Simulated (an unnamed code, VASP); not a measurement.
NiS2 in VASP and in the unnamed code

```
Ni S
1.0
     3.48668    0.00000    0.00000
    -1.74334    3.01956    0.00000
     0.00000    0.00000   21.79362
Ni S
2 4
Direct
  0.00000 0.00000 0.25574
  0.16667 0.66667 0.50520
  0.33333 0.66667 0.30499
  0.33333 0.66667 0.20648
  0.50000 0.33333 0.55446
  0.50000 0.33333 0.45595
```

Alike in both runs: task single point; functional PBE; dispersion D3(BJ); k mesh 12 × 12 × 1; occupations gaussian, width 0.1 eV; no spin polarisation.

|  | VASP | unnamed code |
| --- | --- | --- |
| version | VASP 6.6.1 | unnamed code |
| potentials or method | VASP PAW PBE potentials, release 64 (Ni, S) | scalar-relativistic, plane waves, PAW |
| plane-wave cutoff (eV) | 520 | 420 |
| valence electrons in the cell | 44 | 60 |

The unnamed code gave:

```
gap on the k mesh at the Fermi level (eV) : none
rms of the force components (eV/Å)        : 0.086
```

Problem. Which values does VASP return?

Solution. gap on the k mesh at the Fermi level (eV): none; rms of the force components (eV/Å): 0.037.

A gap of «none» marks a metal or a gap that the smearing closes. The two sets of potentials don't hold the same shells in valence.

Caveats: the run has no spin polarisation. Spin polarisation is off, so any magnetic state and its effect on volume and gap are missing.

Cost of the runs:

|  | VASP | unnamed code |
| --- | --- | --- |
| wall time | not given | 34 s |
| run on | 1 core | 1 thread |
| processor | Intel Xeon Platinum 8559C (Emerald Rapids) | Intel Xeon Platinum 8124M (Skylake/Cascade Lake) |
| launch command | `mpirun -np 1 vasp_std > vasp.out` | `dft run input.yaml --threads 1 --pin off --max-ram 3072MiB --backend cpu --events-out ev --progress --plain --runs-dir out` |

Each run was timed once on a host shared with other jobs, which can slow it. A run may also have computed things that aren't shown. The unnamed code was a development build.
